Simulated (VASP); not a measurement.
# A VASP study of H2CO (PBEsol): structure first, properties next, part 3 of 8

What structure does H2CO take at this level, and what are its properties? The start is a computed cell from the Materials Project.

VASP 6.6.1; PBEsol; plane waves and PAW (H, C, O).

So far, gap on the k-mesh (eV): step 2 (relaxing cell and atoms (PBEsol)) 6.08.

## (4) Single point with fields (PBEsol)

The relaxed cell gets a fresh self-consistent run, on a basis set for its own volume, to fix the density and to check the remaining stress.

INCAR reads:

```
SYSTEM = H2CO
PREC = Accurate
ENCUT = 520
EDIFF = 1E-06
NELM = 100
ISMEAR = 0
SIGMA = 0.05
LREAL = Auto
ALGO = Fast
GGA = PS
NBANDS = 60
LORBIT = 11
LWAVE = .FALSE.
LCHARG = .TRUE.
ISIF = 2
LELF = .TRUE.
LVHAR = .TRUE.
```

POSCAR reads:

```
H2CO
1.0
    4.6672824672      2.6946567889      2.7024169027
   -4.6672824672      2.6946567889      2.7024169027
    0.0000000000     -5.3893135778      2.7024169027
H C O
12 6 6
Direct
    0.7381962262      0.4466305313      0.2368557559
    0.4466305313      0.2368557559      0.7381962262
    0.2368557559      0.7381962262      0.4466305313
    0.2381962262      0.7368557559      0.9466305313
    0.7368557559      0.9466305313      0.2381962262
    0.9466305313      0.2381962262      0.7368557559
    0.8114526817      0.6468711403      0.5275113833
    0.6468711403      0.5275113833      0.8114526817
    0.1468711403      0.3114526817      0.0275113833
    0.3114526817      0.0275113833      0.1468711403
    0.0275113833      0.1468711403      0.3114526817
    0.5275113833      0.8114526817      0.6468711403
    0.0091184385      0.1741950921      0.8904130547
    0.5091184385      0.3904130547      0.6741950921
    0.3904130547      0.6741950921      0.5091184385
    0.1741950921      0.8904130547      0.0091184385
    0.8904130547      0.0091184385      0.1741950921
    0.6741950921      0.5091184385      0.3904130547
    0.4822027244      0.6023781153      0.3151758562
    0.6023781153      0.3151758562      0.4822027244
    0.3151758562      0.4822027244      0.6023781153
    0.9822027244      0.8151758562      0.1023781153
    0.8151758562      0.1023781153      0.9822027244
    0.1023781153      0.9822027244      0.8151758562
```

KPOINTS reads:

```
Automatic mesh
0
Gamma
4 4 4
0 0 0
```

PAW data sets: H, C and O (PBE family, release 64).

Command:

```sh
$ mpirun -np 8 vasp_std
```

Log:

```text
[banner, memory and clock lines left out]
running    8 mpi-ranks, on    1 nodes
 distrk:  each k-point on    8 cores,    1 groups
 distr:  one band on    1 cores,    8 groups

 POSCAR found type information on POSCAR H C O
 POSCAR found :  3 types and      24 ions
 [... a notice as in an earlier step ...]

 [... a notice as in an earlier step ...]

 LDA part: xc-table for (Slater+PW92), standard interpolation
|                                                                             |
|           W    W    AA    RRRRR   N    N  II  N    N   GGGG   !!!           |
|           W    W   A  A   R    R  NN   N  II  NN   N  G    G  !!!           |
|           W    W  A    A  R    R  N N  N  II  N N  N  G       !!!           |
|           W WW W  AAAAAA  RRRRR   N  N N  II  N  N N  G  GGG   !            |
|           WW  WW  A    A  R   R   N   NN  II  N   NN  G    G                |
|           W    W  A    A  R    R  N    N  II  N    N   GGGG   !!!           |
|                                                                             |
|     The number of bands has been changed from the values supplied in        |
|     The orbitals not found in the WAVECAR file will be initialized with     |
|     random numbers, which is usually adequate. For correlated               |
|     calculations, however, you should redo the groundstate calculation.     |
|     I found NBANDS = 60. Now, NBANDS = 64.                                  |
|                                                                             |

 POSCAR, INCAR and KPOINTS ok, starting setup
 FFT: planning ... GRIDC
 FFT: planning ... GRID_SOFT
 FFT: planning ... GRID
 WAVECAR not read
 entering main loop
       N       E                     dE             d eps       ncg     rms          rms(c)
DAV:   1     0.329170265978E+03    0.32917E+03   -0.34620E+04  1664   0.102E+03
DAV:   2    -0.118035077781E+03   -0.44721E+03   -0.42781E+03  2152   0.243E+02
DAV:   3    -0.147519834214E+03   -0.29485E+02   -0.29229E+02  2064   0.615E+01
DAV:   4    -0.147865048975E+03   -0.34521E+00   -0.34471E+00  2184   0.745E+00
DAV:   5    -0.147868824331E+03   -0.37754E-02   -0.37750E-02  2040   0.745E-01    0.189E+01
RMM:   6    -0.141719461057E+03    0.61494E+01   -0.70327E+00  1700   0.869E+00    0.973E+00
RMM:   7    -0.140448284565E+03    0.12712E+01   -0.27259E+00  1833   0.539E+00    0.358E+00
RMM:   8    -0.140394413915E+03    0.53871E-01   -0.19162E-01  2115   0.169E+00    0.962E-01
RMM:   9    -0.140401228696E+03   -0.68148E-02   -0.29122E-02  1985   0.644E-01    0.237E-01
RMM:  10    -0.140403795561E+03   -0.25669E-02   -0.57911E-03  1903   0.297E-01    0.888E-02
RMM:  11    -0.140403748885E+03    0.46675E-04   -0.86364E-04  2098   0.110E-01    0.383E-02
RMM:  12    -0.140403853895E+03   -0.10501E-03   -0.36622E-04  2077   0.675E-02    0.282E-02
RMM:  13    -0.140403844117E+03    0.97780E-05   -0.61149E-05  2099   0.293E-02    0.768E-03
RMM:  14    -0.140403846389E+03   -0.22726E-05   -0.10276E-05  2173   0.126E-02    0.753E-03
RMM:  15    -0.140403845759E+03    0.63060E-06   -0.53351E-06  2017   0.752E-03
   1 F= -.14040385E+03 E0= -.14040385E+03  d E =-.454284E-18
```

Elapsed: 41 s, on 8 MPI ranks of Intel Xeon Platinum 8259CL at 2.50GHz (Skylake/Cascade Lake), shared host; peak memory 1.4 GiB.

Parts of OUTCAR (step 4):

```text
 Found     13 irreducible k-points:

   k-points           NKPTS =     13   k-points in BZ     NKDIM =     13   number of bands    NBANDS=     64

   NELECT =      72.0000    total number of electrons

 E-fermi :  -0.4730

 k-point     1 :       0.0000    0.0000    0.0000
  band No.  band energies     occupation
    ...
     32      -1.9468      2.00000
     33      -1.9468      2.00000
     34      -1.6164      2.00000
     35      -1.6164      2.00000
     36      -0.7726      2.00000
     37       5.5405      0.00000
     38       5.8948      0.00000
     39       5.8948      0.00000
     40       6.3030      0.00000
     41       6.3030      0.00000
    ...

 k-point     2 :       0.2500   -0.0000    0.0000
  band No.  band energies     occupation
    ...
     32      -1.9201      2.00000
     33      -1.9031      2.00000
     34      -1.6811      2.00000
     35      -1.6560      2.00000
     36      -1.0102      2.00000
     37       5.5294      0.00000
     38       5.8340      0.00000
     39       5.8526      0.00000
     40       5.9658      0.00000
     41       6.7015      0.00000
    ...

  Total        0.0004469      0.0004469      0.0018719      0.0000000      0.0000000      0.0000000
  in kB        0.0035109      0.0035109      0.0147066      0.0000000      0.0000000      0.0000000
  external PRESSURE =       0.0072428 kB  Pullay stress =       0.0000000 kB

 POSITION                                       TOTAL-FORCE (eV/Angst)
 -----------------------------------------------------------------------------------
      1.36082      1.91621      3.84198         0.004276     -0.002554      0.002311
      0.97908     -2.13661      3.84198        -0.004350     -0.002426      0.002311
     -2.33990      0.22040      3.84198         0.000074      0.004980      0.002311
     -2.32738     -2.47426      5.19319        -0.000074      0.004980      0.002311
     -0.97908      3.25270      5.19319         0.004350     -0.002426      0.002311
      3.30646     -0.77845      5.19319        -0.004276     -0.002554      0.002311
      0.76815      1.08676      5.36655         0.004001     -0.003415      0.001033
      0.55709     -1.20862      5.36655        -0.004958     -0.001757      0.001033
     -0.76815      1.08676      1.31293        -0.004001     -0.003415      0.001033
      1.32523      0.12186      1.31293        -0.000957      0.005173      0.001033
     -0.55709     -1.20862      1.31293         0.004958     -0.001757      0.001033
     -1.32523      0.12186      5.36655         0.000957      0.005173      0.001033
     -0.77046     -4.30475      2.90166        -0.006012      0.001819     -0.001368
      0.55403     -1.20952      4.25287        -0.001431     -0.006116     -0.001368
     -1.32449      0.12495      4.25287        -0.004582      0.004297     -0.001368
     -3.34279      2.81961      2.90166         0.004582      0.004297     -0.001368
      4.11325      1.48514      2.90166         0.001431     -0.006116     -0.001368
      0.77046      1.08457      4.25287         0.006012      0.001819     -0.001368
     -0.56089      1.22399      3.78273        -0.007757     -0.002094     -0.001976
      1.34045     -0.12625      3.78273         0.002065      0.007765     -0.001976
     -0.77956     -1.09774      3.78273         0.005692     -0.005671     -0.001976
      0.77956      4.29157      5.13393        -0.005692     -0.005671     -0.001976
      3.32683     -2.82091      5.13393        -0.002065      0.007765     -0.001976
     -4.10639     -1.47067      5.13393         0.007757     -0.002094     -0.001976
 -----------------------------------------------------------------------------------
    total drift:                               -0.000000      0.000001     -0.000282

  FREE ENERGIE OF THE ION-ELECTRON SYSTEM (eV)
  ---------------------------------------------------
  free  energy   TOTEN  =      -140.4038457589 eV

  energy  without entropy=     -140.4038457589  energy(sigma->0) =     -140.40384576

[... 11 parts as in an earlier step ...]

[... 3 further parts left out ...]
```

Numbers from this step:

| Property | Result |
| --- | --- |
| SCF cycles | 15 |
| bands | 64 |
| Fermi energy | -0.473 eV |
| pressure | 7.24e-4 GPa |

Valence electrons inside each PAW sphere by angular momentum. Sphere charges, by row:

| atom | s (e) | p (e) | d (e) | tot (e) |
| --- | --- | --- | --- | --- |
| H1 | 0.641 | 0.045 | 0 | 0.686 |
| H2 | 0.641 | 0.045 | 0 | 0.686 |
| H3 | 0.641 | 0.045 | 0 | 0.686 |
| H4 | 0.641 | 0.045 | 0 | 0.686 |
| H5 | 0.641 | 0.045 | 0 | 0.686 |
| H6 | 0.641 | 0.045 | 0 | 0.686 |
| H7 | 0.634 | 0.043 | 0 | 0.677 |
| H8 | 0.634 | 0.043 | 0 | 0.677 |
| H9 | 0.634 | 0.043 | 0 | 0.677 |
| H10 | 0.634 | 0.043 | 0 | 0.677 |
| H11 | 0.634 | 0.043 | 0 | 0.677 |
| H12 | 0.634 | 0.043 | 0 | 0.677 |
| C13 | 0.832 | 1.677 | 0 | 2.509 |
| C14 | 0.832 | 1.677 | 0 | 2.509 |
| C15 | 0.832 | 1.677 | 0 | 2.509 |
| C16 | 0.832 | 1.677 | 0 | 2.509 |
| C17 | 0.832 | 1.677 | 0 | 2.509 |
| C18 | 0.832 | 1.677 | 0 | 2.509 |
| O19 | 1.559 | 3.559 | 0 | 5.118 |
| O20 | 1.559 | 3.559 | 0 | 5.118 |
| O21 | 1.559 | 3.559 | 0 | 5.118 |
| O22 | 1.559 | 3.559 | 0 | 5.118 |
| O23 | 1.559 | 3.559 | 0 | 5.118 |
| O24 | 1.559 | 3.559 | 0 | 5.118 |

Electrostatic potential energy in the ac plane at fractional y = 0.009, with atoms of H and C and O within 0.2 Å of it. With pseudopotentials it is smooth inside the atoms' cores, unlike the true potential.

Ten even steps from '0' (-41 eV) to '9' (6 eV), each cell a mean:
```
87778999999973588
73148999999987788
40039999999999988
40059999999999998
85699999999999999
99999999999999999
99999999999999999
99999999999999999
99999999999999999
99999999999999999
99999999999999999
89999999999988877
79999899999876302
68997679999985140
78886479999985011
88766689999987436
88767899999985578
```
Columns run along a (6.0 Å; values clipped at the 3rd and 97th percentile), rows up along c (6.0 Å). Atoms in or near the plane, at fractional coordinates: H at (0.31, 0.15), C at (0.89, 0.17), O at (0.10, 0.82).

ELF in the ac plane at fractional y = 0.009, with atoms of H and C and O within 0.2 Å of it. It is the smooth field of the valence electrons, not physical close to the nuclei.

Ten even steps from '_' (0.02 × 1e-1) to '@' (9.97 × 1e-1), each cell a mean:
```
..==++++--..________--**%%%%##==..
++****##++::________--##%%%%##--::
##++++%%##--________..++##**==..--
##**##%%##--__________..::::....==
**##%%%%++..__________________..::
--****++..______________________..
..::::..__________________________
__________________________________
__________________________________
..________________________::::....
--::__________________..**##**==--
++::______::::________**@@@@%%****
++::__..++%%%%==____::%%@@@@%%++**
++..__==@@@@@@##..__::%%@@@@++..==
--..::##@@@@@@%%..____--++**==::==
....--##@@@@@@++________::++**++--
__..--++****==..______--++####++..
```
Columns run along a (6.0 Å), rows up along c (6.0 Å). Atoms in or near the plane, at fractional coordinates: H at (0.31, 0.15), C at (0.89, 0.17), O at (0.10, 0.82).

Valence density in the ac plane at fractional y = 0.009, with atoms of H and C and O within 0.2 Å of it. It is the smooth field of the valence electrons, not physical close to the nuclei.

Values in e/Å³, 9 rows by 16 columns, each cell a mean:
```
0.6 1.5 2.0 1.2 0.4 0.1 0.0 0.0 0.0 0.0 0.2 0.8 1.9 1.7 0.7 0.4
2.1 5.2 5.5 2.0 0.4 0.1 0.0 0.0 0.0 0.0 0.1 0.2 0.4 0.3 0.3 0.5
0.7 1.4 1.1 0.4 0.1 0.0 0.0 0.0 0.0 0.0 0.0 0.0 0.0 0.0 0.1 0.2
0.1 0.1 0.1 0.0 0.0 0.0 0.0 0.0 0.0 0.0 0.0 0.0 0.0 0.0 0.0 0.0
0.0 0.0 0.0 0.0 0.0 0.0 0.0 0.0 0.0 0.0 0.0 0.0 0.0 0.0 0.0 0.0
0.1 0.1 0.0 0.0 0.0 0.0 0.0 0.0 0.0 0.0 0.0 0.1 0.1 0.2 0.2 0.2
0.6 0.2 0.1 0.1 0.2 0.2 0.1 0.0 0.0 0.0 0.1 0.4 1.0 1.2 1.2 1.1
0.6 0.3 0.3 0.6 1.2 1.2 0.4 0.1 0.0 0.0 0.1 0.3 0.9 1.6 1.5 1.3
0.2 0.3 0.6 1.0 1.0 0.5 0.2 0.0 0.0 0.0 0.1 0.4 1.1 1.6 1.1 0.5
```
Columns run along a (6.0 Å), rows up along c (6.0 Å). Atoms in or near the plane, at fractional coordinates: H at (0.31, 0.15), C at (0.89, 0.17), O at (0.10, 0.82).

In this run the pressure is 0.00 GPa, small enough to go on.

(Continued in part 4 of 8.)

[Lines on the potential files, build, host, timing and source positions are cut from VASP's logs without a mark.]

[Logs are printed without paths, hosts, clocks, repeated set-up lines and the standing remarks that a program may print on its own settings, such as how far it seeks lower states.]

[Hosts, paths, dates, database ids (printed as entryN), source tags and the programs' standing remarks are cut or masked in the printed files.]

[A measured line is paired with the nearest computed mode of its activity, which favours agreement.]

[In band tables of VASP the shares of atoms and orbitals are scaled to a sum of 1 inside the atoms' spheres.]
